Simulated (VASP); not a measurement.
Output of a VASP run:

File OSZICAR:
```
       N       E                     dE             d eps       ncg     rms          rms(c)
DAV:   1     0.614073073609E+02    0.61407E+02   -0.52951E+03   576   0.101E+03
DAV:   2    -0.261419416347E+01   -0.64022E+02   -0.59316E+02   692   0.140E+02
DAV:   3    -0.729700887644E+01   -0.46828E+01   -0.45729E+01   744   0.409E+01
DAV:   4    -0.738597023846E+01   -0.88961E-01   -0.88821E-01   712   0.598E+00
DAV:   5    -0.738723993353E+01   -0.12697E-02   -0.12697E-02   688   0.915E-01    0.426E+00
DAV:   6    -0.687579494465E+01    0.51144E+00   -0.77436E-01   628   0.414E+00    0.260E+00
DAV:   7    -0.678948658294E+01    0.86308E-01   -0.49478E-01   692   0.346E+00    0.106E+00
DAV:   8    -0.679236430612E+01   -0.28777E-02   -0.20969E-02   624   0.102E+00    0.511E-02
DAV:   9    -0.679234771296E+01    0.16593E-04   -0.63334E-04   700   0.190E-01    0.300E-02
DAV:  10    -0.679240830587E+01   -0.60593E-04   -0.10758E-04   640   0.739E-02    0.137E-02
DAV:  11    -0.679241925048E+01   -0.10945E-04   -0.16820E-05   660   0.285E-02    0.527E-03
DAV:  12    -0.679241983892E+01   -0.58844E-06   -0.32162E-06   692   0.106E-02    0.196E-03
DAV:  13    -0.679242002164E+01   -0.18272E-06   -0.47739E-07   644   0.443E-03    0.276E-04
DAV:  14    -0.679242001225E+01    0.93879E-08   -0.24924E-08   428   0.107E-03
   1 F= -.67924200E+01 E0= -.67924200E+01  d E =0.000000E+00
```

OUTCAR:
```
------------------------ aborting loop because EDIFF is reached ----------------------------------------
  FORCE on cell =-STRESS in cart. coord.  units (eV):
  Direction    XX          YY          ZZ          XY          YZ          ZX
  --------------------------------------------------------------------------------------
  Total       -0.0036773     -0.0036773      0.0068236      0.0000000      0.0000000      0.0000000
  in kB       -0.0450009     -0.0450009      0.0835048      0.0000000      0.0000000      0.0000000
  external PRESSURE =      -0.0021657 kB  Pullay stress =       0.0000000 kB
  volume of cell :      130.92
      direct lattice vectors                 reciprocal lattice vectors
     2.286526796 -3.960380744  0.000000000     0.218672268 -0.126250488  0.000000000
     2.286526796  3.960380744  0.000000000     0.218672268  0.126250488  0.000000000
     0.000000000  0.000000000  7.228866571     0.000000000  0.000000000  0.138334273
 POSITION                                       TOTAL-FORCE (eV/Angst)
 -----------------------------------------------------------------------------------
      0.00000      0.00000      0.00000        -0.000000     -0.000000      0.000000
      2.28653      1.32013      4.57363        -0.000000      0.000000     -0.018572
      2.28653     -1.32013      2.65524        -0.000000     -0.000000      0.018572
      2.28653      1.32013      1.62800         0.000000      0.000000     -0.011661
      2.28653     -1.32013      5.60087         0.000000     -0.000000      0.011661
 -----------------------------------------------------------------------------------
    total drift:                               -0.000000     -0.000000      0.000000
  FREE ENERGIE OF THE ION-ELECTRON SYSTEM (eV)
  ---------------------------------------------------
  free  energy   TOTEN  =        -6.7924200122 eV

  energy  without entropy=       -6.7924200122  energy(sigma->0) =       -6.79242001

 total charge

# of ion       s       p       d       tot
------------------------------------------
    1        0.150   0.099   0.019   0.268
    2        0.182   0.132   0.023   0.337
    3        0.182   0.132   0.023   0.337
    4        1.121   1.424   0.012   2.557
    5        1.121   1.424   0.012   2.557
--------------------------------------------------
tot          2.756   3.211   0.089   6.055

 Electric field gradients after diagonalization (V/A^2)
 (convention: |V_zz| > |V_xx| > |V_yy|)
----------------------------------------------------------------------
 ion       V_xx      V_yy      V_zz     asymmetry (V_yy - V_xx)/ V_zz
----------------------------------------------------------------------
   1      -0.724    -0.724     1.447       0.000
   2      -0.646    -0.646     1.292       0.000
   3      -0.646    -0.646     1.292       0.000
   4     -19.999   -19.998    39.998       0.000
   5     -19.999   -19.998    39.998       0.000
```
(Selected blocks of OUTCAR.)

POSCAR:
```
Mg3Sb2
1
    2.2865267960    -3.9603807436    -0.0000000000
    2.2865267960     3.9603807436     0.0000000000
    0.0000000000    -0.0000000000     7.2288665712
Mg Sb
3 2
Direct
  1.0000000000   0.0000000000   1.0000000000
  0.3333330000   0.6666670000   0.6326894535
  0.6666670000   0.3333330000   0.3673105465
  0.3333330000   0.6666670000   0.2252080011
  0.6666670000   0.3333330000   0.7747919989
```

Q: Reconstruct the remaining input files.

A: Several could match; the one computed here: the input of the run itself, optB86b-vdW, plane waves, VASP's PBE PAW potentials (set 64).

### INCAR
```
! general
SYSTEM   = Mg3Sb2
PREC     = Accurate
ENCUT    = 520
LREAL    = .False.
LASPH    = .True.

! electronic loop
EDIFF    = 1E-7
NELM     = 100
ALGO     = Normal
LMAXMIX  = 4

! smearing
ISMEAR   = -5

! functional
GGA      = MK
LUSE_VDW = .True.
AGGAC    = 0.0
PARAM1   = 0.1234
PARAM2   = 1.0

! ions
ISIF     = 2

! output
LWAVE    = .False.
LCHARG   = .True.
LORBIT   = 11
NEDOS    = 601

! other
LEFG     = .True.
```

KPOINTS:
```
Automatic mesh
0
gamma
 6 6 4
```

POTCAR, in this order: Mg Sb (PBE.64 set). Program: vasp_std.

The compound is Mg3Sb2 in the a-la2o3 structure. It was relaxed first.
